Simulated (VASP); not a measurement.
Input:

```xyz
2
Lattice="0.0000 3.2445 3.2445 3.2445 0.0000 3.2445 3.2445 3.2445 0.0000" Properties=species:S:1:pos:R:3 pbc="T T T"
Sn     0.0000     0.0000     0.0000
Sn     1.6222     1.6222     1.6222
```

Computed with PBE GGA with D3 dispersion (Becke-Johnson damping), VASP's PBE PAW potentials (set 64) (plane waves; VASP). Run with 520 eV cut-off, 6×6×6 Γ-centred mesh, Gaussian smearing of 0.050 eV, potentials Sn_d.

Energy and stress use the plane-wave basis of the starting cell.

Question: The ions, cell shape and volume are relaxed. What does this cell relax into?

Answer: 
```xyz
2
Lattice="0.0000 3.2876 3.2876 3.2876 0.0000 3.2876 3.2876 3.2876 0.0000" Properties=species:S:1:pos:R:3 pbc="T T T"
Sn     0.0000     0.0000     0.0000
Sn     1.6438     1.6438     1.6438
```
Space group Fd-3m (227), at a tolerance of 0.03 Å.

Question: How do energy and volume change from the first to the last step?

Answer: The energy (σ→0) changes by -6.9 meV/atom and the volume by +4.0 %, in 5 ionic steps.

The compound is Sn in the diamond structure, grey tin, stable below 13 °C. This run relaxes it. Symmetry was kept, so distortions that lower it aren't found.
